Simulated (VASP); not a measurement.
Level of theory: PBE GGA, VASP's PBE PAW potentials (set 64) (plane waves; VASP).

VASP input:

**POSCAR**
```
Al35CN35
20.0384050
  0.2342136341  -0.4056699132   0.0000000000
  0.2342136341   0.4056699132   0.0000000000
  0.0000000000   0.0000000000   0.5000000058
Al N C
35 35 1
direct
  0.2248552326   0.1123844727   0.2473633148
  0.1098812421   0.2221053891   0.0005871456
  0.2236940664   0.1127216646   0.7502439863
  0.1141686607   0.2233112698   0.4994178149
  0.2231219859   0.4449125860   0.2504288790
  0.1114176872   0.5562717953   0.0006131436
  0.2217837714   0.4446544983   0.7505271945
  0.1117596206   0.5568775155   0.5005783515
  0.2224252229   0.7782899048   0.2501379164
  0.1101261129   0.8888246270   0.0006743569
  0.2232217747   0.7798482583   0.7494147833
  0.1136853701   0.8917725113   0.4994442254
  0.5542109144   0.1124575335   0.2474240204
  0.4442214580   0.2218620844   0.9804307737
  0.5556905223   0.1128021818   0.7502989469
  0.5523020664   0.4380753537   0.2424138088
  0.4449340251   0.5573058747   0.9985114225
  0.5554621594   0.4443680819   0.7480560023
  0.4410975285   0.5524424394   0.5036844720
  0.5541501822   0.7760345197   0.2513948290
  0.4453006448   0.8889148240   0.0006774914
  0.5556887105   0.7794861222   0.7497685153
  0.4447069530   0.8918298027   0.4994857093
  0.8894061268   0.1121736529   0.2521304510
  0.7788629719   0.2221484446   0.0006323689
  0.8893213613   0.1120215785   0.7486414731
  0.7758241145   0.2233265449   0.4994416500
  0.8883760723   0.4449898272   0.2504778715
  0.7788665848   0.5572620708   0.9985815755
  0.8894520256   0.4446945290   0.7505777257
  0.7778780088   0.5523769132   0.5037403459
  0.8884156888   0.7759887822   0.2514285119
  0.7781139171   0.8896595433   0.0005171601
  0.8903092099   0.7794364182   0.7497915088
  0.7773636552   0.8881410848   0.4987552412
  0.1986557287   0.0997046365   0.4315859954
  0.1103730167   0.2240765549   0.1901319699
  0.2133687851   0.1072137576   0.9429146375
  0.1111941405   0.2235360743   0.6910036281
  0.2198736729   0.4456859282   0.4419535447
  0.1112513580   0.5559341328   0.1914852033
  0.2211834459   0.4446179375   0.9409764815
  0.1117685876   0.5569510279   0.6919937425
  0.2222552032   0.7778649395   0.4416122745
  0.1097605754   0.8861953493   0.1901564268
  0.2224246339   0.7782559323   0.9406284205
  0.1115221483   0.8895789857   0.6908582702
  0.5678082977   0.0997937400   0.4316771345
  0.4423901633   0.2181700388   0.1778421675
  0.5604896904   0.1073024094   0.9429490889
  0.4447139921   0.2228085955   0.7317155766
  0.4424923275   0.5565082056   0.1874794152
  0.5597019069   0.4528601083   0.9426367840
  0.4428176424   0.5578659856   0.6948284129
  0.5539994615   0.7757804221   0.4424882114
  0.4430271833   0.8862647070   0.1901737625
  0.5567568665   0.7794625057   0.9406507436
  0.4446257189   0.8896330528   0.6908665019
  0.8892362936   0.1118175654   0.4427229521
  0.7803588117   0.2241307034   0.1901796542
  0.8888547132   0.1111128830   0.9403093366
  0.7790436155   0.2235899053   0.6910466251
  0.8924902656   0.4457439415   0.4419847822
  0.7805573658   0.5564876874   0.1875007371
  0.8900137257   0.4446708000   0.9410329243
  0.7815821159   0.5578607637   0.6948475745
  0.8883086462   0.7757246551   0.4425127613
  0.7777872433   0.8890154145   0.1925064377
  0.8892251881   0.7794016766   0.9406745039
  0.7780002229   0.8894146461   0.6908256048
  0.5573935963   0.4482156305   0.4351827254
```

INCAR:
```
# general
SYSTEM     = Al35CN35
PREC       = Normal
ENCUT      = 400   # plane-wave cut-off (eV)
LREAL      = Auto   # projection in real space or not
LASPH      = T
ISYM       = 0
NELECT     = 286.0

# electronic loop
EDIFF      = 1E-6   # SCF stop (eV)
NELM       = 100
NELMIN     = 4
ALGO       = Fast   # Davidson, then RMM-DIIS

# smearing
ISMEAR     = 0
SIGMA      = 0.05

# functional
GGA        = PE

# spin
ISPIN      = 2   # spin-polarised
MAGMOM     = 71*0.0282
NUPDOWN    = 2

# output
LWAVE      = F
LCHARG     = F
LORBIT     = 11   # lm-projected

# other
LHYPERFINE = T
```

KPOINTS:
```
Automatic mesh
0
Gamma
1 1 1
0 0 0
```

POTCAR, in this order: Al N C (PBE.64 set). Program: vasp_gam. Read from the step before: WAVECAR.

At this cut-off the stress carries a Pulay error, which pulls relaxed volumes low. The cell is charged, with a uniform compensating background, and its energy and pressure are not corrected for this.  The supercell is sampled at Γ alone, which is coarse: total energies, pressure and levels can be off, energies of defects by several tenths of an eV.

The moment is held at 2 μB by NUPDOWN. Predict the energy per atom (σ→0) and pressure.

* **energy per atom (σ→0)**: -7.101 eV/atom
* **pressure**: 2.68 GPa

### OSZICAR
```
       N       E                     dE             d eps       ncg     rms          rms(c)
DAV:   1    -0.504157175840E+03   -0.50416E+03   -0.14286E-05   808   0.103E-02    0.556E-03
RMM:   2    -0.504157174943E+03    0.89671E-06   -0.40065E-06   549   0.381E-03    0.493E-03
RMM:   3    -0.504157175016E+03   -0.73152E-07   -0.88151E-07   558   0.189E-03    0.233E-03
RMM:   4    -0.504157174935E+03    0.81467E-07   -0.56054E-07   451   0.117E-03
   1 F= -.50415717E+03 E0= -.50415717E+03  d E =-.469628E-09  mag=     2.0000
```

The cell is a supercell with a defect, built from AlN (wurtzite): C_N-vac_Al, charge -2.
